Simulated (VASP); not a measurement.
These are MS2 meta-GGA, VASP's PBE PAW potentials (set 64) (plane waves; VASP) values and carry that method's errors.

Input for VASP

### INCAR
```
ALGO = Normal
EDIFF = 1E-6
EDIFFG = -0.02
ENCUT = 520
IBRION = 2
ISIF = 3
ISMEAR = 0
LASPH = T
LCHARG = F
LMAXMIX = 4
LMIXTAU = T
LREAL = F
LWAVE = F
METAGGA = MS2
NELM = 100
NSW = 60
PREC = Accurate
SIGMA = 0.05
SYSTEM = Mg3Sb2
```

POSCAR:
```
Mg3Sb2
1.0
  2.2879578772  -3.9628594493   0.0000000000
  2.2879578772   3.9628594493   0.0000000000
  0.0000000000   0.0000000000   7.1396533511
Mg Sb
3 2
Cartesian
  4.5759157544   0.0000000000   7.1396533511
  2.2879578772   1.3209557917   4.5255944768
  2.2879578772  -1.3209557917   2.6140588743
  2.2879578772   1.3209557917   1.6025822256
  2.2879578772  -1.3209557917   5.5370711255
```

### KPOINTS
```
Automatic
0
G
  5 5 3
0 0 0
```

POTCAR, in this order: Mg Sb (PBE.64 set). Program: vasp_std.

The resulting files:

### OSZICAR
```
       N       E                     dE             d eps       ncg     rms          rms(c)
DAV:   1     0.312954188755E+02    0.31295E+02   -0.50506E+03   288   0.975E+02
DAV:   2    -0.219335537749E+02   -0.53229E+02   -0.50199E+02   332   0.140E+02
DAV:   3    -0.257679976806E+02   -0.38344E+01   -0.33849E+01   380   0.362E+01
DAV:   4    -0.258535758688E+02   -0.85578E-01   -0.85435E-01   348   0.525E+00
DAV:   5    -0.258546144885E+02   -0.10386E-02   -0.10385E-02   352   0.751E-01    0.721E+00
DAV:   6    -0.174091380545E+02    0.84455E+01   -0.55313E+00   288   0.261E+01    0.425E+00
DAV:   7    -0.174014417864E+02    0.76963E-02   -0.23120E+00   288   0.141E+01    0.363E-01
DAV:   8    -0.175385949361E+02   -0.13715E+00   -0.10527E-01   344   0.341E+00    0.392E-01
DAV:   9    -0.173464630469E+02    0.19213E+00   -0.34599E-01   292   0.761E+00    0.195E-01
DAV:  10    -0.175462045250E+02   -0.19974E+00   -0.35672E-01   288   0.809E+00    0.125E-01
DAV:  11    -0.175646600888E+02   -0.18456E-01   -0.15157E-02   328   0.172E+00    0.141E-01
DAV:  12    -0.175661093389E+02   -0.14493E-02   -0.35835E-03   312   0.647E-01    0.510E-02
DAV:  13    -0.175674478869E+02   -0.13385E-02   -0.12067E-03   316   0.440E-01    0.139E-02
DAV:  14    -0.175676033168E+02   -0.15543E-03   -0.15100E-03   304   0.509E-01    0.104E-02
DAV:  15    -0.175676857523E+02   -0.82435E-04   -0.69371E-05   336   0.127E-01    0.115E-02
DAV:  16    -0.175676560172E+02    0.29735E-04   -0.63144E-05   300   0.119E-01    0.296E-03
DAV:  17    -0.175677024168E+02   -0.46400E-04   -0.10732E-04   296   0.156E-01    0.220E-03
DAV:  18    -0.175676986600E+02    0.37568E-05   -0.17823E-05   288   0.620E-02    0.491E-04
DAV:  19    -0.175677009671E+02   -0.23072E-05   -0.11879E-06   224   0.169E-02    0.416E-04
DAV:  20    -0.175677010290E+02   -0.61872E-07   -0.18454E-07   164   0.537E-03
   1 F= -.17567701E+02 E0= -.17567679E+02  d E =-.175677E+02
       N       E                     dE             d eps       ncg     rms          rms(c)
DAV:   1    -0.175696067010E+02   -0.19057E-02   -0.25168E-02   336   0.852E-01    0.847E-02
DAV:   2    -0.175690355009E+02    0.57120E-03   -0.10974E-03   316   0.278E-01    0.472E-02
DAV:   3    -0.175690844587E+02   -0.48958E-04   -0.76251E-04   328   0.227E-01    0.138E-02
DAV:   4    -0.175690826303E+02    0.18284E-05   -0.34425E-05   332   0.551E-02    0.708E-03
DAV:   5    -0.175690809738E+02    0.16564E-05   -0.85506E-06   308   0.309E-02    0.321E-03
DAV:   6    -0.175690833309E+02   -0.23570E-05   -0.11678E-05   304   0.436E-02    0.253E-03
DAV:   7    -0.175690840816E+02   -0.75069E-06   -0.28691E-06   292   0.205E-02
   2 F= -.17569084E+02 E0= -.17569076E+02  d E =-.138305E-02
       N       E                     dE             d eps       ncg     rms          rms(c)
DAV:   1    -0.175695876486E+02   -0.50432E-03   -0.10636E-02   336   0.554E-01    0.552E-02
DAV:   2    -0.175693438904E+02    0.24376E-03   -0.46767E-04   312   0.182E-01    0.307E-02
DAV:   3    -0.175693659037E+02   -0.22013E-04   -0.32790E-04   328   0.150E-01    0.904E-03
DAV:   4    -0.175693656599E+02    0.24374E-06   -0.15355E-05   328   0.372E-02    0.458E-03
DAV:   5    -0.175693652012E+02    0.45879E-06   -0.36852E-06   316   0.203E-02
   3 F= -.17569365E+02 E0= -.17569362E+02  d E =-.166417E-02
       N       E                     dE             d eps       ncg     rms          rms(c)
DAV:   1    -0.175693690326E+02   -0.33727E-05   -0.66161E-05   336   0.506E-02    0.497E-03
DAV:   2    -0.175693669685E+02    0.20641E-05   -0.64453E-06   312   0.253E-02    0.238E-03
DAV:   3    -0.175693681285E+02   -0.11599E-05   -0.50053E-06   316   0.230E-02    0.138E-03
DAV:   4    -0.175693682677E+02   -0.13922E-06   -0.45066E-07   172   0.710E-03
   4 F= -.17569368E+02 E0= -.17569365E+02  d E =-.166724E-02
       N       E                     dE             d eps       ncg     rms          rms(c)
DAV:   1    -0.175695362550E+02   -0.16813E-03   -0.30301E-03   304   0.329E-01    0.347E-02
DAV:   2    -0.175695058223E+02    0.30433E-04   -0.15200E-04   324   0.932E-02    0.238E-02
DAV:   3    -0.175694979454E+02    0.78769E-05   -0.10062E-04   316   0.774E-02    0.732E-03
DAV:   4    -0.175694973686E+02    0.57680E-06   -0.61780E-06   300   0.236E-02
   5 F= -.17569497E+02 E0= -.17569495E+02  d E =-.129101E-03
```

**OUTCAR**
```
------------------------ aborting loop because EDIFF is reached ----------------------------------------
  FORCE on cell =-STRESS in cart. coord.  units (eV):
  Direction    XX          YY          ZZ          XY          YZ          ZX
  --------------------------------------------------------------------------------------
  Total       -0.0060638     -0.0060638     -0.0076124      0.0000000      0.0000000     -0.0000000
  in kB       -0.0750387     -0.0750387     -0.0942028      0.0000000      0.0000000     -0.0000000
  external PRESSURE =      -0.0814268 kB  Pullay stress =       0.0000000 kB
  volume of cell :      129.47
      direct lattice vectors                 reciprocal lattice vectors
     2.280698274 -3.950285446  0.000000000     0.219231104 -0.126573132 -0.000000000
     2.280698274  3.950285446 -0.000000000     0.219231104  0.126573132 -0.000000000
     0.000000000 -0.000000000  7.185265324    -0.000000000  0.000000000  0.139173705
 POSITION                                       TOTAL-FORCE (eV/Angst)
 -----------------------------------------------------------------------------------
      4.56140     -0.00000      0.00000        -0.000000     -0.000000     -0.000000
      2.28070      1.31676      4.55417        -0.000000      0.000000     -0.017532
      2.28070     -1.31676      2.63110         0.000000     -0.000000      0.017532
      2.28070      1.31676      1.61529         0.000000      0.000000      0.017129
      2.28070     -1.31676      5.56998         0.000000     -0.000000     -0.017129
 -----------------------------------------------------------------------------------
    total drift:                               -0.000000     -0.000000      0.000000
  FREE ENERGIE OF THE ION-ELECTRON SYSTEM (eV)
  ---------------------------------------------------
  free  energy   TOTEN  =       -17.5694973686 eV

  energy  without entropy=      -17.5694919279  energy(sigma->0) =      -17.56949465

 reached required accuracy - stopping structural energy minimisation
```
(Selected blocks of OUTCAR.)

CONTCAR:
```
Mg3Sb2
   1.00000000000000
     2.2806982739495765   -3.9502854460988157    0.0000000000000000
     2.2806982739495765    3.9502854460988157   -0.0000000000000000
     0.0000000000000000   -0.0000000000000000    7.1852653238120530
  Mg              Sb
     3     2
Direct
     1.0000000000000000    1.0000000000000000    0.0000000000000000
     0.3333330000000032    0.6666669999999968    0.6338206117870394
     0.6666669999999968    0.3333330000000032    0.3661793882129606
     0.3333330000000032    0.6666669999999968    0.2248057080957357
     0.6666669999999968    0.3333330000000032    0.7751942919042643
```

The compound is Mg3Sb2 in the a-la2o3 structure. This run relaxes it. Symmetry was kept, so distortions that lower it aren't found. The start is the result of an earlier pass.
